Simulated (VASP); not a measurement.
# A VASP study of BeSi2 (PBE): structure first, properties next

Wanted: the relaxed cell of BeSi2 and its properties. The steps: rough relaxation of the start cell, relaxing cell and atoms (PBE), density, ELF and potential (PBE), bands along the symmetry lines (PBE) and total and projected DOS (PBE). The cell is invented: it takes the structure of COD entry 1522125, SrC2 (space group 139 there), with all of its atoms replaced by other elements, volume scaled by an estimate. It may not be a known or stable phase. Left out of this account: 1 further run (elastic: elastic constants of a metal on too coarse a mesh).

Calculated with VASP 6.6.1; PBE; plane waves and PAW (Si, Be); invented cell.

## 1. Starting point

Before any relaxation, the start is as follows. Symmetry: I4/mmm, No. 139, tetragonal system. Conventional cell: a = 3.803 Å, b = 3.803 Å, c = 6.253 Å, α = 90.00°, β = 90.00°, γ = 90.00°. Nearest to Si lie 1 Si at 1.10 Å and 1 Be at 2.58 Å. Be has 2 Si at 2.58 Å nearest. It derives from SrC2. it takes the structure of COD entry 1522125, SrC2 (space group 139 there), with all of its atoms replaced by other elements, volume scaled by an estimate. Farther neighbours are not listed.

## 2. Rough relaxation of the start cell

The start is only an estimate, so a cheap relaxation brings it near a minimum before any careful run. PBE, the usual starting point, adds the gradient of the density.

The input, INCAR:

```
SYSTEM = BeSi2
PREC = Normal
ENCUT = 400
EDIFF = 1E-05
NELM = 60
ISMEAR = 0
SIGMA = 0.05
LREAL = .FALSE.
ALGO = Fast
GGA = PE
NBANDS = 11
LORBIT = 11
LWAVE = .FALSE.
LCHARG = .FALSE.
IBRION = 2
NSW = 40
ISIF = 3
EDIFFG = -0.04
```

The input, POSCAR:

```
BeSi2
1.0
   -1.9012530000      1.9012530000      3.1266260000
    1.9012530000     -1.9012530000      3.1266260000
    1.9012530000      1.9012530000     -3.1266260000
Si Be
2 1
Direct
    0.4120000000      0.4120000000      0.0000000000
    0.5880000000      0.5880000000      0.0000000000
    0.0000000000      0.0000000000      0.0000000000
```

The input, KPOINTS:

```
Automatic mesh
0
Gamma
6 6 6
0 0 0
```

The projector-augmented-wave data sets are Si and Be (PBE family, release 64).

Started as:

```sh
$ mpirun -np 1 vasp_std
```

What it wrote:

```text
[banner, memory and clock lines left out]
running    1 mpi-ranks, on    1 nodes
 distrk:  each k-point on    1 cores,    1 groups
 distr:  one band on    1 cores,    1 groups

 POSCAR found type information on POSCAR SiBe
 POSCAR found :  2 types and       3 ions
 LDA part: xc-table for (Slater+PW92), standard interpolation
|                                                                             |
|           W    W    AA    RRRRR   N    N  II  N    N   GGGG   !!!           |
|           W    W   A  A   R    R  NN   N  II  NN   N  G    G  !!!           |
|           W    W  A    A  R    R  N N  N  II  N N  N  G       !!!           |
|           W WW W  AAAAAA  RRRRR   N  N N  II  N  N N  G  GGG   !            |
|           WW  WW  A    A  R   R   N   NN  II  N   NN  G    G                |
|           W    W  A    A  R    R  N    N  II  N    N   GGGG   !!!           |
|                                                                             |
|     The distance between some ions is very small. Please check the          |
|     nearest-neighbor list in the OUTCAR file.                               |
|     I HOPE YOU KNOW WHAT YOU ARE DOING!                                     |
|                                                                             |

 POSCAR, INCAR and KPOINTS ok, starting setup
 FFT: planning ... GRIDC
 FFT: planning ... GRID_SOFT
 FFT: planning ... GRID
 WAVECAR not read
 entering main loop
       N       E                     dE             d eps       ncg     rms          rms(c)
DAV:   1     0.593324138583E+02    0.59332E+02   -0.37397E+03   660   0.615E+02
DAV:   2     0.296828673137E+02   -0.29650E+02   -0.28400E+02   869   0.105E+02
DAV:   3     0.278013099282E+02   -0.18816E+01   -0.18748E+01   913   0.273E+01
DAV:   4     0.277624854607E+02   -0.38824E-01   -0.38805E-01   878   0.455E+00
DAV:   5     0.277616122307E+02   -0.87323E-03   -0.87320E-03   995   0.576E-01    0.143E+01
RMM:   6     0.305202420769E+02    0.27586E+01   -0.32134E+00   660   0.790E+00    0.828E+00
RMM:   7     0.306706262505E+02    0.15038E+00   -0.15521E+00   660   0.581E+00    0.404E+00
RMM:   8     0.306871620687E+02    0.16536E-01   -0.23799E-01   660   0.304E+00    0.714E-01
RMM:   9     0.307007364882E+02    0.13574E-01   -0.67426E-02   660   0.148E+00    0.314E-01
RMM:  10     0.307004793527E+02   -0.25714E-03   -0.14172E-02   713   0.770E-01    0.303E-01
RMM:  11     0.307005368801E+02    0.57527E-04   -0.16094E-03   691   0.257E-01    0.261E-01
RMM:  12     0.307009289391E+02    0.39206E-03   -0.13179E-03   660   0.179E-01    0.685E-02
RMM:  13     0.307009514593E+02    0.22520E-04   -0.12666E-04   655   0.793E-02    0.570E-02
RMM:  14     0.307009468819E+02   -0.45775E-05   -0.43592E-05   594   0.407E-02
   1 F= 0.30700947E+02 E0= 0.30701157E+02  d E =0.307009E+02
 curvature:   0.00 expect dE= 0.000E+00 dE for cont linesearch  0.000E+00
 trial: gam= 0.00000 g(F)=  0.182E+04 g(S)=  0.344E+03 ort = 0.000E+00 (trialstep = 0.100E+01)
 search vector abs. value=  0.217E+04
 bond charge predicted
       N       E                     dE             d eps       ncg     rms          rms(c)
DAV:   1    -0.117416316054E+03   -0.14812E+03   -0.11484E+03   809   0.141E+02    0.209E+01
RMM:   2    -0.544365822091E+02    0.62980E+02   -0.96123E+01   768   0.435E+01    0.146E+01
RMM:   3     0.462991234218E+01    0.59066E+02   -0.16343E+02   958   0.566E+01    0.786E+00
RMM:   4     0.567292563685E+01    0.10430E+01   -0.32556E+01   775   0.223E+01    0.436E+00
RMM:   5     0.706209187264E+01    0.13892E+01   -0.97771E+00   771   0.133E+01    0.253E+00
RMM:   6     0.746352219645E+01    0.40143E+00   -0.75122E+00   772   0.117E+01    0.175E+00
RMM:   7     0.749221399142E+01    0.28692E-01   -0.73947E-01   781   0.696E+00    0.154E+00
RMM:   8     0.788608045303E+01    0.39387E+00    0.22992E-01   771   0.540E+00    0.656E-01
RMM:   9     0.799996764962E+01    0.11389E+00    0.29325E-01   803   0.408E+00    0.741E-01
RMM:  10     0.797342257585E+01   -0.26545E-01    0.20940E-01   814   0.238E+00    0.103E+00
RMM:  11     0.810666975401E+01    0.13325E+00    0.48728E-01   800   0.189E+00    0.830E-01
RMM:  12     0.842295379996E+01    0.31628E+00    0.12151E+00   786   0.337E+00    0.686E-01
RMM:  13     0.829559866701E+01   -0.12736E+00    0.20965E-01   767   0.205E+00    0.849E-01
RMM:  14     0.835997067264E+01    0.64372E-01    0.29910E-01   832   0.120E+00    0.889E-01
RMM:  15     0.816155969309E+01   -0.19841E+00    0.90773E-02   782   0.173E+00    0.105E+00
RMM:  16     0.855350970432E+01    0.39195E+00    0.50689E-01   789   0.301E+00    0.839E-01
RMM:  17     0.835673029027E+01   -0.19678E+00    0.25146E+00   869   0.610E+00    0.157E+00
RMM:  18     0.855723630129E+01    0.20051E+00    0.97315E-01   811   0.357E+00    0.120E+00
RMM:  19     0.863741986893E+01    0.80184E-01    0.11744E-01   817   0.187E+00    0.100E+00
RMM:  20     0.856099641559E+01   -0.76423E-01    0.20232E-01   815   0.151E+00    0.110E+00
RMM:  21     0.852000258635E+01   -0.40994E-01    0.41772E-02   833   0.122E+00    0.117E+00
RMM:  22     0.849154925142E+01   -0.28453E-01   -0.62280E-02   837   0.982E-01    0.120E+00
RMM:  23     0.837331925770E+01   -0.11823E+00    0.16501E-01   811   0.131E+00    0.128E+00
RMM:  24     0.845129169545E+01    0.77972E-01   -0.10405E-01   799   0.117E+00    0.118E+00
RMM:  25     0.857223503930E+01    0.12094E+00    0.36818E-01   839   0.162E+00    0.947E-01
RMM:  26     0.833076108471E+01   -0.24147E+00    0.59144E-01   858   0.215E+00    0.122E+00
RMM:  27     0.822155407643E+01   -0.10921E+00    0.51295E-01   842   0.161E+00    0.127E+00
RMM:  28     0.781676016166E+01   -0.40479E+00    0.42956E-01   890   0.213E+00    0.215E+00
RMM:  29     0.799375788281E+01    0.17700E+00    0.74285E-01   839   0.161E+00    0.158E+00
RMM:  30     0.802379518224E+01    0.30037E-01    0.14500E-01   852   0.104E+00    0.139E+00
[...]
RMM:  49     0.830872593557E+01   -0.86174E-02   -0.10588E-01   849   0.690E-01    0.745E-01
RMM:  50     0.828647185159E+01   -0.22254E-01    0.24430E-02   856   0.686E-01    0.750E-01
RMM:  51     0.837875147003E+01    0.92280E-01    0.35307E-01   937   0.136E+00    0.339E-01
RMM:  52     0.838172239857E+01    0.29709E-02    0.16840E-01   894   0.845E-01    0.354E-01
RMM:  53     0.838442035863E+01    0.26980E-02    0.57988E-02   853   0.527E-01    0.356E-01
RMM:  54     0.838505858507E+01    0.63823E-03   -0.62913E-02   829   0.458E-01    0.301E-01
RMM:  55     0.838097501862E+01   -0.40836E-02    0.74445E-02   844   0.484E-01    0.349E-01
RMM:  56     0.837834959446E+01   -0.26254E-02   -0.23249E-02   843   0.343E-01    0.349E-01
RMM:  57     0.838690515273E+01    0.85556E-02   -0.20946E-02   884   0.509E-01    0.303E-01
RMM:  58     0.838630783987E+01   -0.59731E-03    0.99663E-04   822   0.308E-01    0.300E-01
RMM:  59     0.838781296476E+01    0.15051E-02    0.17457E-03   831   0.323E-01    0.256E-01
RMM:  60     0.838689296361E+01   -0.92000E-03   -0.61426E-03   839   0.278E-01
|                                                                             |
|           W    W    AA    RRRRR   N    N  II  N    N   GGGG   !!!           |
|           W    W   A  A   R    R  NN   N  II  NN   N  G    G  !!!           |
|           W    W  A    A  R    R  N N  N  II  N N  N  G       !!!           |
|           W WW W  AAAAAA  RRRRR   N  N N  II  N  N N  G  GGG   !            |
|           WW  WW  A    A  R   R   N   NN  II  N   NN  G    G                |
|           W    W  A    A  R    R  N    N  II  N    N   GGGG   !!!           |
|                                                                             |
|     The electronic self-consistency was not achieved in the given           |
|     number of steps (NELM). The forces and other quantities evaluated       |
|     might not be reliable so examine the results carefully. If you find     |
|     spurious results, we suggest increasing NELM, if you were close to      |
|     convergence or switching to a different ALGO or adjusting the           |
|     density mixing parameters otherwise.                                    |
|                                                                             |

   2 F= 0.83868930E+01 E0= 0.83886327E+01  d E =-.223141E+02
[... from here on, the cycles between the ionic steps are left out ...]
   3 F= -.44394950E+01 E0= -.44350400E+01  d E =-.351404E+02
   4 F= -.46815135E+01 E0= -.46793547E+01  d E =-.353825E+02
   5 F= 0.34759160E+03 E0= 0.34759292E+03  d E =0.316891E+03
   6 F= -.11345092E+02 E0= -.11344208E+02  d E =-.420460E+02
   7 F= -.11519651E+02 E0= -.11518734E+02  d E =-.422206E+02
   8 F= -.12051094E+02 E0= -.12049875E+02  d E =-.427520E+02
   9 F= 0.22529023E+03 E0= 0.22529060E+03  d E =0.194589E+03
  10 F= -.12099594E+02 E0= -.12096314E+02  d E =-.428005E+02
  11 F= -.12830380E+02 E0= -.12829036E+02  d E =-.730786E+00
  12 F= -.13136835E+02 E0= -.13135139E+02  d E =-.103724E+01
  13 F= -.13155656E+02 E0= -.13153699E+02  d E =-.105606E+01
  14 F= -.13160489E+02 E0= -.13158537E+02  d E =-.106090E+01
  15 F= -.13257764E+02 E0= -.13257291E+02  d E =-.972746E-01
  16 F= -.13266151E+02 E0= -.13265732E+02  d E =-.105662E+00
  17 F= -.13274019E+02 E0= -.13273479E+02  d E =-.786795E-02
  18 F= -.13274588E+02 E0= -.13274072E+02  d E =-.843732E-02
 curvature:  -0.38 expect dE=-0.156E-03 dE for cont linesearch -0.403E-08
 trial: gam= 0.01509 g(F)=  0.320E-03 g(S)=  0.908E-04 ort = 0.159E-04 (trialstep = 0.898E+00)
 search vector abs. value=  0.417E-03
 bond charge predicted
       N       E                     dE             d eps       ncg     rms          rms(c)
DAV:   1    -0.132748335803E+02   -0.24336E-03   -0.40416E-03   738   0.353E-01    0.254E-02
RMM:   2    -0.132748313951E+02    0.21851E-05   -0.10978E-04   639   0.811E-02    0.161E-02
RMM:   3    -0.132748268905E+02    0.45046E-05   -0.15907E-05   455   0.312E-02
  19 F= -.13274827E+02 E0= -.13274298E+02  d E =-.238604E-03
 trial-energy change:   -0.000239  1 .order   -0.000233   -0.000370   -0.000097
 step:   1.2185(harm=  1.2185)  dis= 0.00330  next Energy=   -13.274839 (dE=-0.251E-03)
 reached required accuracy - stopping structural energy minimisation
```

It took 38 s on 1 MPI rank of AMD EPYC 9R45, shared host; peak memory 0.1 GiB.

The logs omit lines about the potential files and the build; timing stands in the text.

From OUTCAR (step 2):

```text
ion  position               nearest neighbor table
   1  0.412  0.412  0.000-   2 1.10   3 2.58   3 2.74   3 2.74   3 2.74   3 2.74
   2  0.588  0.588  0.000-   1 1.10   3 2.58   3 2.74   3 2.74   3 2.74   3 2.74
   3  0.000  0.000  0.000-   1 2.58   2 2.58   2 2.74   1 2.74   2 2.74   2 2.74   2 2.74   1 2.74
                             1 2.74   1 2.74

  LATTYP: Found a body centered tetragonal cell.
 ALAT       =     3.8025060000
 C/A-ratio  =     1.6445081217

 Subroutine GETGRP returns: Found 16 space group operations
 (whereof 16 operations were pure point group operations)

The static configuration has the point symmetry D_4h.

 Found     30 irreducible k-points:

   k-points           NKPTS =     30   k-points in BZ     NKDIM =     30   number of bands    NBANDS=     11

   dimension x,y,z NGX =    20 NGY =   20 NGZ =   20
   dimension x,y,z NGXF=    40 NGYF=   40 NGZF=   40

   ENCUT  =  400.0 eV  29.40 Ry    5.42 a.u.   6.72  6.72  6.72*2*pi/ulx,y,z

   NELECT =      10.0000    total number of electrons

 k-points in reciprocal lattice and weights: Automatic mesh
   0.00000000  0.00000000  0.00000000       0.005
   0.16666667  0.00000000  0.00000000       0.037
   0.33333333  0.00000000  0.00000000       0.037
   0.50000000  0.00000000 -0.00000000       0.019
   0.16666667  0.16666667  0.00000000       0.037
   0.33333333  0.16666667  0.00000000       0.074
   0.50000000  0.16666667 -0.00000000       0.074
  -0.33333333  0.16666667  0.00000000       0.074
  -0.16666667  0.16666667  0.00000000       0.019
[...]
-0.33333333 -0.33333333  0.33333333       0.009
   0.50000000  0.50000000  0.50000000       0.005

 average (electrostatic) potential at core
       1 -80.7099       2 -80.7099       3 -31.3727

 E-fermi :   9.2820

 k-point     1 :       0.0000    0.0000    0.0000
  band No.  band energies     occupation
      1      -4.7071      2.00000
      2       5.9723      2.00000
      3       6.0689      2.00000
      4       9.0308      2.00000
      5       9.0308      2.00000
      6      10.4458      0.00000
      7      10.4792      0.00000
      8      10.4792      0.00000
      9      12.8216      0.00000
     10      13.9783      0.00000
    ...

 k-point     2 :       0.1667    0.0000    0.0000
  band No.  band energies     occupation
      1      -4.2776      2.00000
      2       4.7056      2.00000
      3       5.6839      2.00000
      4       7.8449      2.00000
      5       9.0226      2.00000
      6       9.3165      0.33042
      7      11.3342      0.00000
      8      11.7398      0.00000
      9      14.6957      0.00000
     10      15.1380      0.00000
    ...

 k-point     3 :       0.3333    0.0000    0.0000
  band No.  band energies     occupation
      1      -3.0046      2.00000
      2       2.1284      2.00000
      3       4.1155      2.00000
      4       6.9231      2.00000
      5       9.5109      0.00000
      6      10.9024      0.00000
      7      12.8384      0.00000
      8      13.0615      0.00000
      9      13.4030      0.00000
    ...

  Total        0.0011223      0.0011223      0.0298304      0.0000000     -0.0000000      0.0000000
  in kB        0.0474089      0.0474089      1.2600838      0.0000000     -0.0000000      0.0000000
  external PRESSURE =       0.4516339 kB  Pullay stress =       0.0000000 kB

  energy-cutoff  :      400.00
  volume of cell :       37.93
      direct lattice vectors                 reciprocal lattice vectors
    -1.633468395  1.633468395  3.553767819     0.000000000  0.306097138  0.140695742
     1.633468395 -1.633468395  3.553767819     0.306097138  0.000000000  0.140695742
     1.633468395  1.633468395 -3.553767819     0.306097138  0.306097138  0.000000000

 POSITION                                       TOTAL-FORCE (eV/Angst)
 -----------------------------------------------------------------------------------
      0.00000      0.00000      4.79588        -0.000000     -0.000000      0.021574
      0.00000      0.00000      2.31166         0.000000      0.000000     -0.021574
      0.00000      0.00000      0.00000         0.000000      0.000000     -0.000000
 -----------------------------------------------------------------------------------
    total drift:                                0.000000      0.000000      0.000000

  FREE ENERGIE OF THE ION-ELECTRON SYSTEM (eV)
  ---------------------------------------------------
  free  energy   TOTEN  =       -13.2748268905 eV

  energy  without entropy=      -13.2737690795  energy(sigma->0) =      -13.27429799

 reached required accuracy - stopping structural energy minimisation

 total charge
# of ion       s       p       d       tot
------------------------------------------
    1        0.781   0.817   0.000   1.598
    2        0.781   0.817   0.000   1.598
    3        0.392   0.548   0.000   0.941
--------------------------------------------------
tot          1.954   2.183   0.000   4.137

[... 3 further parts left out ...]
```

CONTCAR:

```
BeSi2
   1.00000000000000
    -1.6334683952635460    1.6334683952635460    3.5537678185840158
     1.6334683952635460   -1.6334683952635460    3.5537678185840158
     1.6334683952635460    1.6334683952635460   -3.5537678185840158
  Si              Be
     2     1
Direct
     0.6747599658007848    0.6747599658007848    0.0000000000000000
     0.3252400341992152    0.3252400341992152    0.0000000000000000
     0.0000000000000001    0.0000000000000001    0.0000000000000000
```

The k-mesh is coarse for a metal. This relaxation is a rough one on cheap settings, only to bring the start near its minimum. After so large a change of volume the plane waves of the start cell no longer fit, so the final stress carries a basis-set error. The run keeps the 16 symmetry operations of its start, so it cannot find a distortion of lower symmetry.

Relaxation path:

```csv
step,energy less that of the first step (eV),largest force (eV/Å),pressure (GPa),volume (Å³)
1,0.0000,137.4440,170.01,45.21
2,-22.3141,0.0769,2.30,145.80
3,-35.1404,0.3772,-8.35,145.70
4,-35.3825,0.6262,-8.69,143.76
5,316.8907,1296.5750,281.16,95.45
6,-42.0460,3.4324,2.03,51.32
7,-42.2206,3.0571,0.42,51.52
8,-42.7520,1.2398,-6.82,52.96
9,194.5893,756.3203,274.17,74.38
10,-42.8005,1.1225,-12.67,53.11
11,-43.5313,1.0776,-8.51,44.80
12,-43.8378,0.7370,-0.92,39.01
13,-43.8566,0.5989,5.57,36.57
14,-43.8614,0.7054,3.19,37.37
15,-43.9587,0.2014,3.22,36.85
16,-43.9671,0.0625,2.93,36.97
17,-43.9750,0.0898,-0.61,38.13
18,-43.9755,0.0576,0.09,37.88
19,-43.9758,0.0216,0.05,37.93
```

| cell as run | before | after | change |
| --- | --- | --- | --- |
| a (Å) | 4.124 | 4.239 | +2.8 % |
| b (Å) | 4.124 | 4.239 | +2.8 % |
| c (Å) | 4.124 | 4.239 | +2.8 % |
| α (°) | 125.09 | 134.67 | +7.7 % |
| β (°) | 125.09 | 134.67 | +7.7 % |
| γ (°) | 81.39 | 66.05 | -18.8 % |
| volume (Å³/atom) | 15.07 | 12.64 | -16.1 % |

The atoms that moved most (Å, as changes of fractional coordinates times the final cell):

```csv
atom,dx,dy,dz,length
Si1,0.000,0.000,1.868,1.868
Si2,0.000,0.000,-1.868,1.868
```

Final coordinates:

```xyz
3
Lattice="-1.6335 1.6335 3.5538 1.6335 -1.6335 3.5538 1.6335 1.6335 -3.5538" Properties=species:S:1:pos:R:3 pbc="T T T"
Si    0.0000    0.0000    4.7959
Si    0.0000    0.0000    2.3117
Be    0.0000    0.0000    0.0000
```

Numbers from this step:

| Item | Value |
| --- | --- |
| electrons | 10 |
| bands | 11 |
| irreducible k-points | 30 |
| symmetry operations | 16 |
| free energy (TOTEN) | -13.27 eV |
| energy at zero smearing | -13.27 eV |
| Fermi energy | 9.282 eV |
| pressure | 0.04516 GPa |
| metallic | yes |
| SCF cycles over all ionic steps | 217 |

It ends with a largest force of 0.022 eV/Å and a pressure of 0.05 GPa.

(Continued in part 2 of 3.)

[Lines on the potential files, build, host, timing and source positions are cut from VASP's logs without a mark.]

[Logs are printed without paths, hosts, clocks, repeated set-up lines and the standing remarks that a program may print on its own settings, such as how far it seeks lower states.]

[Hosts, paths, dates, database ids (printed as entryN), source tags and the programs' standing remarks are cut or masked in the printed files.]

[A measured line is paired with the nearest computed mode of its activity, which favours agreement.]

[In band tables of VASP the shares of atoms and orbitals are scaled to a sum of 1 inside the atoms' spheres.]
